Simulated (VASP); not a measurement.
Computed with rev-vdW-DF2, VASP's PBE PAW potentials (set 64) (plane waves; VASP).

VASP input:

INCAR:
```
AGGAC  =  0.0
ALGO  =  Normal
EDIFF  =  1E-7
ENCUT  =  520
GGA  =  MK
ISIF  =  2
ISMEAR  =  0
LASPH  =  .TRUE.
LCHARG  =  .FALSE.
LMAXMIX  =  4
LREAL  =  .FALSE.
LUSE_VDW  =  .TRUE.
LWAVE  =  .FALSE.
NELM  =  100
PARAM1  =  0.1234568
PARAM2  =  0.7114
PREC  =  Accurate
SIGMA  =  0.05
SYSTEM  =  Mg2Ge
ZAB_VDW  =  -1.8867
```

POSCAR:
```
Mg2Ge
4.4643650
  0.0000000000   0.7071067972   0.7071067972
  0.7071067972   0.0000000000   0.7071067972
  0.7071067972   0.7071067972   0.0000000000
Mg Ge
2 1
Direct
  0.2500000000   0.2500000000   0.2500000000
  0.7500000000   0.7500000000   0.7500000000
  0.0000000000   0.0000000000   0.0000000000
```

**KPOINTS**
```
Automatic mesh
0
Gamma
6 6 6
0 0 0
```

POTCAR, in this order: Mg Ge_d (PBE.64 set). Program: vasp_std.

Output

OSZICAR:
```
       N       E                     dE             d eps       ncg     rms          rms(c)
DAV:   1     0.907960291804E+02    0.90796E+02   -0.91731E+03   441   0.246E+03
DAV:   2     0.727516086010E+01   -0.83521E+02   -0.80255E+02   446   0.476E+02
DAV:   3    -0.319578273640E+01   -0.10471E+02   -0.10408E+02   496   0.103E+02
DAV:   4    -0.350321356938E+01   -0.30743E+00   -0.30731E+00   476   0.188E+01
DAV:   5    -0.351011798857E+01   -0.69044E-02   -0.69043E-02   537   0.301E+00    0.339E+00
DAV:   6    -0.304955016206E+01    0.46057E+00   -0.69501E-01   506   0.510E+00    0.175E+00
DAV:   7    -0.296443605411E+01    0.85114E-01   -0.32406E-01   511   0.391E+00    0.559E-01
DAV:   8    -0.296672443391E+01   -0.22884E-02   -0.19458E-02   506   0.250E+00    0.138E-01
DAV:   9    -0.296669098483E+01    0.33449E-04   -0.14231E-03   506   0.750E-01    0.253E-02
DAV:  10    -0.296670840660E+01   -0.17422E-04   -0.68495E-05   446   0.791E-02    0.108E-02
DAV:  11    -0.296671279615E+01   -0.43896E-05   -0.10203E-05   481   0.313E-02    0.253E-03
DAV:  12    -0.296671296292E+01   -0.16677E-06   -0.11293E-06   501   0.116E-02    0.113E-03
DAV:  13    -0.296671288627E+01    0.76656E-07   -0.10116E-07   370   0.320E-03
   1 F= -.29667129E+01 E0= -.29666848E+01  d E =-.562399E-04
```

**OUTCAR**
```
------------------------ aborting loop because EDIFF is reached ----------------------------------------
  FORCE on cell =-STRESS in cart. coord.  units (eV):
  Direction    XX          YY          ZZ          XY          YZ          ZX
  --------------------------------------------------------------------------------------
  Total        0.6407887      0.6407887      0.6407887     -0.0000000      0.0000000     -0.0000000
  in kB       16.3177880     16.3177880     16.3177880     -0.0000000      0.0000000     -0.0000000
  external PRESSURE =      16.3177880 kB  Pullay stress =       0.0000000 kB
  volume of cell :       62.92
      direct lattice vectors                 reciprocal lattice vectors
     0.000000000  3.156782837  3.156782837    -0.158389102  0.158389102  0.158389102
     3.156782837  0.000000000  3.156782837     0.158389102 -0.158389102  0.158389102
     3.156782837  3.156782837  0.000000000     0.158389102  0.158389102 -0.158389102
  FREE ENERGIE OF THE ION-ELECTRON SYSTEM (eV)
  ---------------------------------------------------
  free  energy   TOTEN  =        -2.9667128863 eV

  energy  without entropy=       -2.9666566463  energy(sigma->0) =       -2.96668477
```
(Selected blocks of OUTCAR.)

The compound is Mg2Ge in the antifluorite structure. This cell is one point of a volume scan, at 0.97 of the reference volume.
